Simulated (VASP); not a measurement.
Data:

```xyz
1
Lattice="-1.3630 1.3630 1.3630 1.3630 -1.3630 1.3630 1.3630 1.3630 -1.3630" Properties=species:S:1:pos:R:3 pbc="T T T"
Fe     2.7261     0.0000     0.0000
```
Starting moments (μB, in the order of the record's atoms Fe): 2.7.

Computed with r2SCAN meta-GGA, VASP's PBE PAW potentials (set 64) (plane waves; VASP). Run with 500 eV cut-off, 19×19×19 Γ-centred mesh, first-order Methfessel-Paxton smearing of 0.10 eV, potentials Fe.

The ions, cell shape and volume at an external pressure of 30.0 GPa are relaxed. Give the cell that the relaxation ends in.

```xyz
1
Lattice="-1.3620 1.3620 1.3620 1.3620 -1.3620 1.3620 1.3620 1.3620 -1.3620" Properties=species:S:1:pos:R:3 pbc="T T T"
Fe     0.0000     0.0000     0.0000
```
Space group Im-3m (229), at a tolerance of 0.03 Å. The cell ends with 2.25 μB, on the sites 2.26 μB.

How do energy and volume change from the first to the last step?

The energy (σ→0) changes by +4.4 meV/atom and the volume by -0.2 %, in 3 ionic steps.

| step | E(σ→0) (eV) | max force (eV/Å) | pressure (GPa) | volume (Å³) |
|---|---|---|---|---|
| 1 | -14.2059 | 0.000 | 29.39 | 10.13 |
| 2 | -14.1952 | 0.000 | 30.98 | 10.07 |
| 3 | -14.2015 | 0.000 | 30.11 | 10.11 |

The compound is Fe in the bcc structure. This run relaxes it, ferromagnetic, under an external pressure of 30 GPa, where real iron is hcp at room temperature: the bcc cell isn't the stable phase there. Symmetry was kept, so distortions that lower it aren't found.
